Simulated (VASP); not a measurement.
All values below come from LDA (Ceperley-Alder, Perdew-Zunger), VASP's LDA PAW potentials (set 64) (plane waves; VASP).

A VASP calculation is set up with these files.

POSCAR:
```
ZnSe
1
    0.0000000000     2.8408779911     2.8408779911
    2.8408779911     0.0000000000     2.8408779911
    2.8408779911     2.8408779911     0.0000000000
Zn Se
1 1
Direct
  0.0000000000   0.0000000000   0.0000000000
  0.2500000000   0.2500000000   0.2500000000
```

INCAR:
```
! general
SYSTEM   = ZnSe
PREC     = Accurate
ENCUT    = 400
LREAL    = .FALSE.
LASPH    = .TRUE.

! electronic loop
EDIFF    = 1E-8
NELM     = 100
ALGO     = Normal
LMAXMIX  = 4

! smearing
ISMEAR   = 0
SIGMA    = 0.01

! output
LWAVE    = .FALSE.
LCHARG   = .FALSE.

! other
LEPSILON = .TRUE.
```

File KPOINTS:
```
Automatic mesh
0
Gamma
8 8 8
0 0 0
```

POTCAR, in this order: Zn Se (LDA.64 set). Program: vasp_std.

Output

### OUTCAR
```


 HEAD OF MICROSCOPIC STATIC DIELECTRIC TENSOR (INDEPENDENT PARTICLE, excluding Hartree and local field effects)
 ------------------------------------------------------
           9.252498    -0.000000     0.000000
           0.000000     9.252498     0.000000
          -0.000000    -0.000000     9.252498
 ------------------------------------------------------

 MACROSCOPIC STATIC DIELECTRIC TENSOR (including local field effects in DFT)
 ------------------------------------------------------
           8.732934    -0.000000     0.000000
          -0.000000     8.732934    -0.000000
          -0.000000    -0.000000     8.732934
 ------------------------------------------------------

 PIEZOELECTRIC TENSOR (including local field effects)  for field in x, y, z        (e  Angst)
          XX          YY          ZZ          XY          YZ          ZX
  --------------------------------------------------------------------------------
  x    -0.00000    -0.00000     0.00000     0.00000    -2.11404     0.00000
  y     0.00000     0.00000     0.00000     0.00000     0.00000    -2.11404
  z     0.00000     0.00000    -0.00000    -2.11404     0.00000     0.00000

 PIEZOELECTRIC TENSOR (including local field effects)  for field in x, y, z        (C/m^2)
          XX          YY          ZZ          XY          YZ          ZX
  --------------------------------------------------------------------------------
  x    -0.00000    -0.00000     0.00000     0.00000    -0.73865     0.00000
  y     0.00000     0.00000     0.00000     0.00000     0.00000    -0.73865
  z     0.00000     0.00000    -0.00000    -0.73865     0.00000     0.00000

 BORN EFFECTIVE CHARGES (including local field effects) (in |e|, cummulative output)
 ---------------------------------------------------------------------------------
 ion    1
    1     2.10944     0.00000     0.00000
    2     0.00000     2.10944     0.00000
    3     0.00000    -0.00000     2.10944
 ion    2
    1    -2.10944    -0.00000    -0.00000
    2     0.00000    -2.10944     0.00000
    3     0.00000     0.00000    -2.10944
```
(Selected blocks of OUTCAR.)

The dielectric response may not be converged in the k-mesh; for small gaps it tends to come out too large.

The compound is ZnSe in the zinc blende structure. This cell is one point of a volume scan, at 1.06 of the reference volume.
